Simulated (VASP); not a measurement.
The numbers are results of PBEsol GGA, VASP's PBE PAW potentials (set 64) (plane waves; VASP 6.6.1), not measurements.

A VASP calculation is set up with these files.

File POSCAR:
```
Mg2Ge
1
    0.0000000000     3.1778672936     3.1778672936
    3.1778672936     0.0000000000     3.1778672936
    3.1778672936     3.1778672936     0.0000000000
Mg Ge
2 1
Direct
  0.2500000000   0.2500000000   0.2500000000
  0.7500000000   0.7500000000   0.7500000000
  1.0000000000   1.0000000000   0.0000000000
```

INCAR:
```
SYSTEM = Mg2Ge
PREC = Accurate
ENCUT = 400
EDIFF = 1E-6
NELM = 100
ALGO = Normal
LREAL = .FALSE.
LASPH = .TRUE.
ISMEAR = 0
SIGMA = 0.05
GGA = PS
LMAXMIX = 4
LWAVE = .FALSE.
LCHARG = .FALSE.
IBRION = 2
ISIF = 3
NSW = 60
EDIFFG = -0.02
```

File KPOINTS:
```
Automatic mesh
0
Gamma
6 6 6
0 0 0
```

POTCAR, in this order: Mg Ge_d (PBE.64 set). Program: vasp_std.

Q: Predict the energy per atom (σ→0), band gap (on the k-mesh).

A: 
```
Item                              Result
------------------------  --------------
energy per atom (σ→0)     -3.073 eV/atom
band gap (on the k-mesh)         0.07 eV
```

### OSZICAR
```
...
DAV:   6    -0.931825395475E+01    0.43980E+00   -0.58077E-01   516   0.384E+00    0.172E+00
DAV:   7    -0.922140612819E+01    0.96848E-01   -0.30035E-01   491   0.391E+00    0.511E-01
DAV:   8    -0.922008735580E+01    0.13188E-02   -0.19167E-02   511   0.222E+00    0.114E-01
DAV:   9    -0.921979022573E+01    0.29713E-03   -0.15167E-03   476   0.716E-01    0.288E-02
DAV:  10    -0.921977859976E+01    0.11626E-04   -0.12978E-04   481   0.838E-02    0.936E-03
DAV:  11    -0.921977940645E+01   -0.80669E-06   -0.10306E-05   461   0.360E-02    0.499E-03
DAV:  12    -0.921977919223E+01    0.21422E-06   -0.28549E-06   486   0.185E-02
   1 F= -.92197792E+01 E0= -.92195390E+01  d E =-.921978E+01
```

The compound is Mg2Ge in the antifluorite structure. It was relaxed first. The start is the result of an earlier pass.
